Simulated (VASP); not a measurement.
Here is the system:

```
CsSnI3
1.0
    6.23204     0.00000     0.00000
    0.00000     6.23204     0.00000
    0.00000     0.00000     6.23204
Cs Sn I
1 1 3
Cartesian
  0.00000   0.00000   0.00000
  3.11602   3.11602   3.11602
  3.11602   0.00000   3.11602
  0.00000   3.11602   3.11602
  3.11602   3.11602   0.00000
```

All values below come from PBE GGA with D3 dispersion (zero damping), VASP's PBE PAW potentials (set 64) (plane waves; VASP). Run with 520 eV cut-off, 4×4×4 Γ-centred mesh, tetrahedra with Blöchl corrections, potentials Cs_sv Sn_d I.

Unless said otherwise, spin-orbit coupling is left out, though it shifts the bands of the heavy elements here.

Question: Tabulate the total density of states (states/eV per cell) against energy (eV; zero at the valence-band maximum or, without a gap, the Fermi level).

Answer: 
(E (eV), DOS (states/eV)): (-9.99, 0.00); (-9.78, 0.00); (-9.48, 0.00); (-9.28, 0.00); (-9.08, 58.8); (-8.77, 0.00); (-8.57, 0.00); (-8.37, 0.02); (-8.16, 0.36); (-7.86, 1.43); (-7.66, 2.14); (-7.45, 2.15); (-7.15, 1.35); (-6.95, 0.68); (-6.75, 0.27); (-6.44, 0.05); (-6.24, 0.00); (-6.04, 0.00); (-5.83, 0.00); (-5.53, 0.00); (-5.33, 0.00); (-5.12, 0.00); (-4.82, 0.00); (-4.62, 0.36); (-4.42, 3.22); (-4.11, 2.97); (-3.91, 2.78); (-3.71, 3.84); (-3.40, 5.04); (-3.20, 6.07); (-3.00, 2.97); (-2.79, 4.61); (-2.49, 8.16); (-2.29, 11.9); (-2.09, 13.3); (-1.78, 4.25); (-1.58, 1.95); (-1.38, 1.71); (-1.07, 0.98); (-0.87, 0.59); (-0.67, 0.21); (-0.36, 0.06); (-0.16, 0.01); (0.04, 0.00); (0.25, 0.00); (0.55, 0.38); (0.75, 1.33); (0.95, 1.41); (1.26, 1.39); (1.46, 1.38); (1.66, 1.36); (1.97, 1.34); (2.17, 1.34); (2.37, 1.73); (2.58, 3.96); (2.88, 2.80); (3.08, 1.87); (3.28, 2.43); (3.59, 4.66); (3.79, 4.85)
The peak at -9.08 eV is the narrow Cs 5p shell, which falls within one step of the energy grid, so its height is set by that step and not by the true band width. The 4×4×4 mesh is coarse for a density of states: the positions and weights of the main bands are meaningful, but the smaller peaks and dips and the exact shape near the band edges depend on the mesh.
Within 2 eV below the valence-band maximum the largest weight inside VASP's projection spheres is I p.

The compound is CsSnI3 in the cubic perovskite structure, the ideal cubic form; the compound distorts at low or room temperature. It was relaxed first.
